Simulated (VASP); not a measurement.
A convergence study with VASP on Tc (space group no. 194 when undisturbed): a few settings are varied, all else stays as given below, so the limit is that of these other settings. One atom is moved off its site, so that forces are finite.

```yaml
crystal:
  lattice:
    - [1.36315, -2.36104, 0.00000]
    - [1.36315, 2.36104, 0.00000]
    - [0.00000, 0.00000, 4.36805]
  atoms:
    - { symbol: Tc, position: [0.33333, 0.66667, 0.26145] }
    - { symbol: Tc, position: [0.66667, 0.33333, 0.75000] }
```

The numbers are results of PBEsol GGA, VASP's PBE PAW potentials (set 64) (plane waves; VASP), not measurements. The last row used: 300 eV cut-off, 21×21×11 Γ-centred mesh, tetrahedra with Blöchl corrections, potentials Tc_pv. In a metal, forces with these corrections are not exact derivatives of the energy, so the small forces here scatter with the mesh and their limit is not reliable.

```csv
setting,E (eV/atom),pressure (GPa),largest force (eV/Å),irreducible k-points
6×6×3 mesh,-11.2894,-2.61,0.109,17
7×7×4 mesh,___,___,0.192,28
9×9×5 mesh,-11.2690,-2.78,0.070,50
11×11×6 mesh,-11.2751,-2.96,0.080,84
13×13×8 mesh,___,___,0.028,147
17×17×9 mesh,-11.2764,-2.96,0.020,261
21×21×11 mesh,-11.2763,-3.02,0.023,473
```

Q: What belongs in the gaps?

A: 
- 13×13×8 mesh, E (eV/atom): -11.2758
- 13×13×8 mesh, pressure (GPa): -2.93
- 7×7×4 mesh, E (eV/atom): -11.2860
- 7×7×4 mesh, pressure (GPa): -2.89

Left out are rungs that failed or repeat a setting and relaxations that didn't move; long series are thinned to 24 rows.

The structure is a typed Tc crystal (space group no. 194). The cell was not relaxed at this level, it is distorted from the ideal structure.
